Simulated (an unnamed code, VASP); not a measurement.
# Cross-check of LiPtF3 between VASP and the unnamed code

One calculation is typed for both programs; each brings its own data sets. How far apart do they land? The cell is generated by rule, not measured, and may not be a known phase. The cell is taken from a series of runs on this material, whose earlier steps may have relaxed, scaled, displaced or heated it; both programs get it as it stands.

Main program and level: unnamed code; plane waves, with VASP 6.6.1 beside it; LDA.

The structure was built from a prototype and need not be the compound's stable phase.

## 1. The structure

It takes space group P4/mmm (No. 123, tetragonal). Conventional cell: a = 4.278 Å, b = 4.278 Å, c = 4.157 Å, α = 90.00°, β = 90.00°, γ = 90.00°. Li has 4 F at 2.14 Å nearest. Nearest to Pt lie 6 F at 2.08 to 2.14 Å. F has 2 Pt at 2.08 Å nearest. Nearest to F lie 2 Pt at 2.14 Å and 2 Li at 2.14 Å. Farther neighbours and most contacts between anions are not listed.

Coordinates:

```cif
data_structure
_symmetry_space_group_name_H-M 'P4/mmm'
_symmetry_Int_Tables_number 123
_cell_length_a 4.2776
_cell_length_b 4.2776
_cell_length_c 4.1565
_cell_angle_alpha 90.000
_cell_angle_beta 90.000
_cell_angle_gamma 90.000
_cell_volume 76.06
loop_
_atom_site_label
_atom_site_type_symbol
_atom_site_symmetry_multiplicity
_atom_site_Wyckoff_symbol
_atom_site_fract_x
_atom_site_fract_y
_atom_site_fract_z
_atom_site_occupancy
Li1 Li 1 d 0.50000 0.50000 0.50000 1
Pt1 Pt 1 b 0.00000 0.00000 0.50000 1
F1 F 1 a 0.00000 0.00000 0.00000 1
F2 F 2 e 0.00000 0.50000 0.50000 1
```

## 2. VASP: zone-centre phonons, LDA

Second derivatives magnify differences that forces hide, and they need a tight electronic threshold.

Lines of VASP's logs that name or quote its potential files are left out.

Input file INCAR:

```
SYSTEM = LiPtF3
PREC = Accurate
ENCUT = 750
EDIFF = 1E-08
NELM = 120
ISMEAR = 1
SIGMA = 0.2
LREAL = .FALSE.
ALGO = Normal
GGA = PW92
NBANDS = 23
LASPH = .TRUE.
LORBIT = 11
LWAVE = .FALSE.
LCHARG = .FALSE.
ISIF = 2
IBRION = 8
GGA_COMPAT = .FALSE.
KPAR = 2
```

Input file POSCAR:

```
LiPtF3
1.0
    4.2776016442      0.0000000000      0.0000000000
    0.0000000000      4.2776016442      0.0000000000
    0.0000000000      0.0000000000      4.1565070158
Li Pt F
1 1 3
Direct
    0.5000000000      0.5000000000      0.5000000000
    0.0000000000      0.0000000000      0.5000000000
    0.0000000000      0.0000000000      0.0000000000
    0.0000000000      0.5000000000      0.5000000000
    0.5000000000      0.0000000000      0.5000000000
```

Input file KPOINTS:

```
Automatic mesh
0
Gamma
8 8 8
0 0 0
```

The projector-augmented-wave data sets are Li_sv, Pt and F (LDA family, release 64).

On the command line:

```sh
$ mpirun -np 2 vasp_std
```

Numbers of over 12 decimals in the logs are rounded to 6 here.

Log:

```text
[banner, memory and clock lines left out]
running    2 mpi-ranks, on    1 nodes
 distrk:  each k-point on    1 cores,    2 groups
 distr:  one band on    1 cores,    1 groups

 POSCAR found type information on POSCAR LiPtF
 POSCAR found :  3 types and       5 ions
|                                                                             |
|               ----> ADVICE to this user running VASP <----                  |
|                                                                             |
|     You enforced a specific xc type in the INCAR file but a different       |
|     [... a line on the potential file left out ...]
|     I HOPE YOU KNOW WHAT YOU ARE DOING!                                     |
|                                                                             |

 LDA part: xc-table for (Slater(with rela. corr.)+PW92), standard interpolation
 POSCAR, INCAR and KPOINTS ok, starting setup
 FFT: planning ... GRIDC
 FFT: planning ... GRID_SOFT
 FFT: planning ... GRID
 WAVECAR not read
 entering main loop
       N       E                     dE             d eps       ncg     rms          rms(c)
DAV:   1     0.274495449864E+03    0.27450E+03   -0.21209E+04  3450   0.188E+03
DAV:   2    -0.663446035295E+01   -0.28113E+03   -0.26519E+03  4038   0.380E+02
DAV:   3    -0.247465824263E+02   -0.18112E+02   -0.17942E+02  5193   0.914E+01
DAV:   4    -0.254835479075E+02   -0.73697E+00   -0.73510E+00  4863   0.117E+01
DAV:   5    -0.254967470793E+02   -0.13199E-01   -0.13172E-01  4514   0.158E+00    0.196E+01
DAV:   6    -0.235853676905E+02    0.19114E+01   -0.87691E+00  3576   0.244E+01    0.139E+01
DAV:   7    -0.234535885586E+02    0.13178E+00   -0.61371E-01  3784   0.778E+00    0.900E+00
DAV:   8    -0.234259878824E+02    0.27601E-01   -0.84055E-02  4046   0.276E+00    0.183E+00
DAV:   9    -0.234215557286E+02    0.44322E-02   -0.15430E-02  4427   0.106E+00    0.144E-01
DAV:  10    -0.234227896815E+02   -0.12340E-02   -0.70003E-04  3830   0.200E-01    0.179E-01
DAV:  11    -0.234235190322E+02   -0.72935E-03   -0.29384E-04  3584   0.122E-01    0.189E-02
DAV:  12    -0.234235373211E+02   -0.18289E-04   -0.13274E-05  4170   0.275E-02    0.344E-02
DAV:  13    -0.234235385377E+02   -0.12166E-05   -0.42043E-06  3804   0.163E-02    0.172E-03
DAV:  14    -0.234235385788E+02   -0.41129E-07   -0.32371E-07  5287   0.355E-03    0.417E-04
DAV:  15    -0.234235385834E+02   -0.45175E-08   -0.88621E-09  2755   0.731E-04
   1 F= -.23423539E+02 E0= -.23424041E+02  d E =0.150644E-02
 Linear response reoptimize wavefunctions to high precision
DAV:   1    -0.234235385840E+02   -0.63301E-09   -0.16005E-09  3014   0.345E-04
DAV:   2    -0.234235385840E+02   -0.33197E-10   -0.28244E-10  2285   0.114E-04
 Linear response DOF=           9
 Linear response progress:
  Degree of freedom:   1/  9
       N       E                     dE             d eps       ncg     rms          rms(c)
RMM:   1    -0.154455707128E+00   -0.15446E+00    0.59957E-01  8377   0.862E+00
RMM:   2    -0.158230364481E+00   -0.37747E-02   -0.19503E-02 10395   0.577E-01    0.127E-01
RMM:   3    -0.158309929617E+00   -0.79565E-04   -0.46069E-03 11637   0.257E-01    0.649E-02
RMM:   4    -0.158102086815E+00    0.20784E-03   -0.47863E-04 11813   0.898E-02    0.134E-02
RMM:   5    -0.158112227465E+00   -0.10141E-04   -0.14346E-04 12300   0.419E-02    0.350E-03
RMM:   6    -0.158167062505E+00   -0.54835E-04   -0.70137E-05 12307   0.210E-02    0.177E-03
RMM:   7    -0.158197664957E+00   -0.30602E-04   -0.42443E-05 12349   0.130E-02    0.375E-04
RMM:   8    -0.158207104869E+00   -0.94399E-05   -0.26426E-05 12594   0.891E-03    0.113E-04
RMM:   9    -0.158211621408E+00   -0.45165E-05   -0.20035E-05 12765   0.674E-03    0.778E-05
RMM:  10    -0.158213743261E+00   -0.21219E-05   -0.14590E-05 12473   0.544E-03    0.348E-05
RMM:  11    -0.158214581615E+00   -0.83835E-06   -0.11274E-05 13115   0.449E-03    0.332E-05
RMM:  12    -0.158214542111E+00    0.39505E-07   -0.86378E-06 12762   0.382E-03    0.720E-05
RMM:  13    -0.158214751131E+00   -0.20902E-06   -0.68666E-06 12588   0.330E-03    0.922E-05
RMM:  14    -0.158215565875E+00   -0.81474E-06   -0.59265E-06 11642   0.292E-03    0.908E-05
RMM:  15    -0.158216061197E+00   -0.49532E-06   -0.50560E-06 12064   0.259E-03    0.959E-05
RMM:  16    -0.158216196008E+00   -0.13481E-06   -0.40452E-06 12161   0.231E-03    0.109E-04
RMM:  17    -0.158217022672E+00   -0.82666E-06   -0.36159E-06 11876   0.209E-03    0.973E-05
 first order change of Fermi-energy   0.22146E-04
 force on displaced ion       1 direction 1 :  -0.244   0.000   0.000
 Linear response progress:
  Degree of freedom:   2/  9
       N       E                     dE             d eps       ncg     rms          rms(c)
RMM:   1    -0.161056520656E+00   -0.16106E+00   -0.99844E-01  5184   0.451E+00
[...]
RMM:   5    -0.259165254712E+00   -0.43796E-04   -0.29444E-05 11115   0.217E-02    0.864E-03
RMM:   6    -0.259224582344E+00   -0.59328E-04   -0.12472E-05 10874   0.144E-02    0.108E-03
RMM:   7    -0.259225095495E+00   -0.51315E-06   -0.17230E-06 11747   0.452E-03    0.384E-04
RMM:   8    -0.259224990596E+00    0.10490E-06   -0.87718E-07 12188   0.192E-03    0.123E-04
RMM:   9    -0.259224634888E+00    0.35571E-06    0.40588E-07 12188   0.920E-04    0.774E-05
[...]
RMM:  10    -0.534218552289E+00   -0.90821E-06   -0.22984E-11 12276   0.219E-04    0.152E-05
RMM:  11    -0.534218565220E+00   -0.12931E-07    0.10950E-08 12659   0.999E-05    0.745E-06
RMM:  12    -0.534218557050E+00    0.81701E-08   -0.88137E-10 12614   0.525E-05    0.229E-06
 first order change of Fermi-energy  -0.96673E-05
 force on displaced ion       3 direction 1 :  -1.004   0.000   0.000
 Linear response progress:
  Degree of freedom:   6/  9
       N       E                     dE             d eps       ncg     rms          rms(c)
RMM:   1    -0.517508294238E+00   -0.51751E+00    0.86529E-01  6364   0.343E+00
RMM:   2    -0.519779988674E+00   -0.22717E-02   -0.84275E-03  5527   0.477E-01    0.227E-01
RMM:   3    -0.520526178615E+00   -0.74619E-03   -0.91069E-04  5630   0.127E-01    0.125E-01
RMM:   4    -0.521348643391E+00   -0.82246E-03   -0.20160E-04  5497   0.705E-02    0.220E-02
RMM:   5    -0.521351952821E+00   -0.33094E-05   -0.19526E-05  6600   0.192E-02    0.413E-03
RMM:   6    -0.521277372892E+00    0.74580E-04   -0.51873E-06  6384   0.816E-03    0.777E-04
RMM:   7    -0.521281419677E+00   -0.40468E-05   -0.99744E-07  6764   0.317E-03    0.418E-04
RMM:   8    -0.521279301553E+00    0.21181E-05   -0.29530E-07  6868   0.135E-03    0.160E-04
RMM:   9    -0.521279364726E+00   -0.63173E-07   -0.80113E-08  7070   0.589E-04    0.286E-05
RMM:  10    -0.521279715021E+00   -0.35030E-06   -0.41723E-08  7195   0.277E-04    0.107E-05
RMM:  11    -0.521279738394E+00   -0.23373E-07    0.50281E-08  7336   0.134E-04    0.603E-06
RMM:  12    -0.521279781341E+00   -0.42947E-07   -0.29679E-08  7088   0.652E-05    0.118E-06
RMM:  13    -0.521279769864E+00    0.11477E-07    0.44966E-09  6050   0.334E-05    0.123E-06
RMM:  14    -0.521279770709E+00   -0.84474E-09   -0.46473E-09  5661   0.182E-05    0.614E-07
 first order change of Fermi-energy  -0.18647E-02
 force on displaced ion       3 direction 3 :  -0.000  -0.000 -17.965
 Linear response progress:
  Degree of freedom:   7/  9
       N       E                     dE             d eps       ncg     rms          rms(c)
RMM:   1    -0.533858809374E+00   -0.53386E+00    0.60268E-01 10667   0.360E+00
RMM:   2    -0.531829451825E+00    0.20294E-02   -0.12562E-02  9865   0.589E-01    0.124E-01
RMM:   3    -0.532775560872E+00   -0.94611E-03   -0.10289E-03 10365   0.149E-01    0.730E-02
RMM:   4    -0.534143350932E+00   -0.13678E-02   -0.29853E-04 10088   0.898E-02    0.807E-03
RMM:   5    -0.534125583724E+00    0.17767E-04   -0.54944E-05 11938   0.288E-02    0.300E-03
RMM:   6    -0.534099803079E+00    0.25781E-04   -0.95937E-06 11813   0.113E-02    0.892E-04
RMM:   7    -0.534101293374E+00   -0.14903E-05   -0.15671E-06 12239   0.482E-03    0.329E-04
RMM:   8    -0.534097141335E+00    0.41520E-05   -0.40119E-07 12247   0.199E-03    0.132E-04
RMM:   9    -0.534098013323E+00   -0.87199E-06   -0.87424E-08 12268   0.905E-04    0.575E-05
RMM:  10    -0.534097729906E+00    0.28342E-06   -0.10974E-07 12754   0.431E-04    0.115E-05
RMM:  11    -0.534097692546E+00    0.37361E-07   -0.38071E-08 13067   0.199E-04    0.726E-06
RMM:  12    -0.534097741753E+00   -0.49207E-07   -0.27323E-08 12906   0.978E-05    0.263E-06
RMM:  13    -0.534097705806E+00    0.35947E-07   -0.15660E-08 12386   0.490E-05    0.102E-06
RMM:  14    -0.534097707446E+00   -0.16405E-08   -0.12344E-08 11214   0.251E-05    0.633E-07
 first order change of Fermi-energy   0.43148E-04
 force on displaced ion       4 direction 1 :  -0.547   0.000   0.000
 Linear response progress:
  Degree of freedom:   8/  9
       N       E                     dE             d eps       ncg     rms          rms(c)
RMM:   1    -0.522220763015E+00   -0.52222E+00    0.83200E-01 11099   0.372E+00
RMM:   2    -0.520465765674E+00    0.17550E-02   -0.88513E-03  9737   0.565E-01    0.185E-01
RMM:   3    -0.521327273706E+00   -0.86151E-03   -0.10518E-03 10203   0.141E-01    0.102E-01
RMM:   4    -0.522134320100E+00   -0.80705E-03   -0.30344E-04 10249   0.769E-02    0.167E-02
RMM:   5    -0.522157642648E+00   -0.23323E-04   -0.76709E-05 11874   0.268E-02    0.358E-03
RMM:   6    -0.522104347680E+00    0.53295E-04   -0.13027E-05 11441   0.112E-02    0.603E-04
RMM:   7    -0.522102666606E+00    0.16811E-05   -0.17863E-06 12349   0.406E-03    0.215E-04
RMM:   8    -0.522103151577E+00   -0.48497E-06   -0.42084E-07 12685   0.177E-03    0.100E-04
RMM:   9    -0.522103423969E+00   -0.27239E-06   -0.19381E-07 12860   0.808E-04    0.259E-05
RMM:  10    -0.522103300143E+00    0.12383E-06   -0.24248E-07 12867   0.393E-04    0.116E-05
RMM:  11    -0.522103173393E+00    0.12675E-06   -0.20553E-08 12797   0.191E-04    0.592E-06
RMM:  12    -0.522103141460E+00    0.31933E-07   -0.14881E-08 12936   0.982E-05    0.203E-06
RMM:  13    -0.522103171395E+00   -0.29935E-07   -0.79412E-09 11976   0.507E-05    0.897E-07
RMM:  14    -0.522103166843E+00    0.45517E-08    0.61275E-09 10920   0.273E-05    0.567E-07
 first order change of Fermi-energy  -0.14393E-02
 force on displaced ion       4 direction 2 :   0.000 -15.120   0.000
 Linear response progress:
  Degree of freedom:   9/  9
       N       E                     dE             d eps       ncg     rms          rms(c)
RMM:   1    -0.535114168626E+00   -0.53511E+00    0.59037E-01 10703   0.364E+00
RMM:   2    -0.531193100644E+00    0.39211E-02   -0.79023E-03  9795   0.502E-01    0.131E-01
RMM:   3    -0.532100667882E+00   -0.90757E-03   -0.93469E-04 10141   0.107E-01    0.774E-02
RMM:   4    -0.533295882425E+00   -0.11952E-02   -0.29992E-04 10109   0.739E-02    0.589E-03
RMM:   5    -0.533305495286E+00   -0.96129E-05   -0.63703E-05 11632   0.248E-02    0.225E-03
RMM:   6    -0.533287575249E+00    0.17920E-04   -0.12148E-05 11229   0.959E-03    0.796E-04
RMM:   7    -0.533277720747E+00    0.98545E-05   -0.16648E-06 11726   0.350E-03    0.178E-04
RMM:   8    -0.533282978023E+00   -0.52573E-05   -0.27808E-07 11733   0.161E-03    0.787E-05
RMM:   9    -0.533283726932E+00   -0.74891E-06    0.36102E-07 12319   0.721E-04    0.297E-05
RMM:  10    -0.533283742030E+00   -0.15098E-07    0.28595E-07 12523   0.349E-04    0.155E-05
RMM:  11    -0.533283715644E+00    0.26386E-07    0.72204E-08 12205   0.170E-04    0.508E-06
RMM:  12    -0.533283683281E+00    0.32363E-07    0.55571E-08 12536   0.864E-05    0.136E-06
RMM:  13    -0.533283687005E+00   -0.37244E-08    0.28613E-08 11239   0.432E-05    0.111E-06
 first order change of Fermi-energy   0.20629E-03
 force on displaced ion       4 direction 3 :   0.000   0.000  -1.795
 Linear response finished
```

(Part 1 of 2 ends here.)

[Lines on the potential files, build, host, timing and source positions are cut from VASP's logs without a mark.]

[Logs are printed without paths, hosts, clocks, repeated set-up lines and the standing remarks that a program may print on its own settings, such as how far it seeks lower states.]

[Hosts, paths, dates, database ids (printed as entryN), source tags and the programs' standing remarks are cut or masked in the printed files.]

[VASP runs that did not converge can be left out without a line of their own.]
